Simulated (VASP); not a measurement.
These are LDA (Ceperley-Alder, Perdew-Zunger), VASP's LDA PAW potentials (set 64) (plane waves; VASP) values and carry that method's errors.

Input for VASP

**INCAR**
```
SYSTEM = Cu3Au
PREC = Accurate
ENCUT = 400
EDIFF = 1E-8
NELM = 100
ALGO = Normal
LREAL = .FALSE.
LASPH = .TRUE.
ISMEAR = 1
SIGMA = 0.1
LMAXMIX = 6
LWAVE = .FALSE.
LCHARG = .FALSE.
IBRION = 1
ISIF = 2
NSW = 30
EDIFFG = -0.001
```

KPOINTS:
```
Automatic mesh
0
Gamma
8 8 8
0 0 0
```

POSCAR:
```
Cu3Au
1
    3.6748065101     0.0000000000     0.0000000000
    0.0000000000     3.6748065101     0.0000000000
   -0.0000000000     0.0000000000     3.6748065101
Cu Au
3 1
Direct
  0.0000000000   0.5000000000   0.5000000000
  0.5000000000   0.0000000000   0.5000000000
  0.5000000000   0.5000000000   0.0000000000
  0.0000000000   0.0000000000   0.0000000000
```

POTCAR, in this order: Cu Au (LDA.64 set). Program: vasp_std.

The run wrote:

OUTCAR:
```
 ion  position               nearest neighbor table
   1  0.000  0.500  0.500-   2 2.60   3 2.60   4 2.60   3 2.60   4 2.60   2 2.60   4 2.60   4 2.60
                             2 2.60   3 2.60   3 2.60   2 2.60
   2  0.500  0.000  0.500-   1 2.60   3 2.60   4 2.60   3 2.60   4 2.60   1 2.60   3 2.60   3 2.60
                             1 2.60   4 2.60   4 2.60   1 2.60
   3  0.500  0.500  0.000-   1 2.60   2 2.60   4 2.60   1 2.60   2 2.60   2 2.60   4 2.60   2 2.60
                             1 2.60   4 2.60   1 2.60   4 2.60
   4  0.000  0.000  0.000-   1 2.60   2 2.60   3 2.60   1 2.60   2 2.60   1 2.60   3 2.60   1 2.60
                             2 2.60   3 2.60   2 2.60   3 2.60
  LATTYP: Found a simple cubic cell.
 ALAT       =     3.6748065101
 Subroutine PRICEL returns:
 Original cell was already a primitive cell.
 Subroutine GETGRP returns: Found 48 space group operations
The static configuration has the point symmetry O_h .
The dynamic configuration has the point symmetry O_h .
 Subroutine INISYM returns: Found 48 space group operations
 Subroutine IBZKPT returns following result:
 Found     35 irreducible k-points:

 Following reciprocal coordinates:
            Coordinates               Weight
  0.000000  0.000000  0.000000      1.000000
  0.125000  0.000000  0.000000      6.000000
  0.250000  0.000000  0.000000      6.000000
...
```

File OSZICAR:
```
       N       E                     dE             d eps       ncg     rms          rms(c)
DAV:   1     0.323585636948E+03    0.32359E+03   -0.17466E+04  1956   0.232E+03
DAV:   2     0.775038210247E+01   -0.31584E+03   -0.30717E+03  1820   0.412E+02
DAV:   3    -0.209660222491E+02   -0.28716E+02   -0.27568E+02  2368   0.167E+02
DAV:   4    -0.217531419540E+02   -0.78712E+00   -0.76739E+00  2560   0.304E+01
DAV:   5    -0.217631145519E+02   -0.99726E-02   -0.99696E-02  2722   0.280E+00    0.173E+01
DAV:   6    -0.198982007605E+02    0.18649E+01   -0.28296E+01  2054   0.123E+02    0.748E+00
DAV:   7    -0.187980711320E+02    0.11001E+01   -0.74091E+00  2224   0.901E+01    0.560E+00
DAV:   8    -0.187662132732E+02    0.31858E-01   -0.46180E-01  2680   0.956E+00    0.352E+00
DAV:   9    -0.187613129020E+02    0.49004E-02   -0.30006E-01  2834   0.135E+01    0.200E+00
DAV:  10    -0.187338859412E+02    0.27427E-01   -0.13676E-01  2976   0.994E+00    0.187E-01
DAV:  11    -0.187346983344E+02   -0.81239E-03   -0.11267E-02  2610   0.119E+00    0.209E-01
DAV:  12    -0.187345434865E+02    0.15485E-03   -0.38622E-04  2790   0.275E-01    0.509E-02
DAV:  13    -0.187345303778E+02    0.13109E-04   -0.12870E-04  2692   0.125E-01    0.108E-02
DAV:  14    -0.187345308183E+02   -0.44054E-06   -0.64518E-06  2190   0.314E-02    0.232E-03
DAV:  15    -0.187345307699E+02    0.48425E-07   -0.22987E-07  2718   0.621E-03    0.138E-03
DAV:  16    -0.187345307568E+02    0.13137E-07   -0.25133E-08  1284   0.406E-03    0.591E-04
DAV:  17    -0.187345307575E+02   -0.72941E-09   -0.38636E-08  1902   0.218E-03
   1 F= -.18734531E+02 E0= -.18733485E+02  d E =-.187345E+02
```

**OUTCAR**
```
------------------------ aborting loop because EDIFF is reached ----------------------------------------
  FORCE on cell =-STRESS in cart. coord.  units (eV):
  Direction    XX          YY          ZZ          XY          YZ          ZX
  --------------------------------------------------------------------------------------
  Total       -0.0032962     -0.0032962     -0.0032962      0.0000000      0.0000000      0.0000000
  in kB       -0.1064189     -0.1064189     -0.1064189      0.0000000      0.0000000      0.0000000
  external PRESSURE =      -0.1064189 kB  Pullay stress =       0.0000000 kB
  volume of cell :       49.63
      direct lattice vectors                 reciprocal lattice vectors
     3.674806510  0.000000000  0.000000000     0.272123171  0.000000000  0.000000000
     0.000000000  3.674806510  0.000000000     0.000000000  0.272123171  0.000000000
     0.000000000  0.000000000  3.674806510     0.000000000  0.000000000  0.272123171
  FREE ENERGIE OF THE ION-ELECTRON SYSTEM (eV)
  ---------------------------------------------------
  free  energy   TOTEN  =       -18.7345307575 eV

  energy  without entropy=      -18.7313933512  energy(sigma->0) =      -18.73348496

 reached required accuracy - stopping structural energy minimisation
```
(Selected blocks of OUTCAR.)

The compound is Cu3Au in the L1_2 structure. It was relaxed first, which changed the volume by -6 %. The start is the result of an earlier pass.
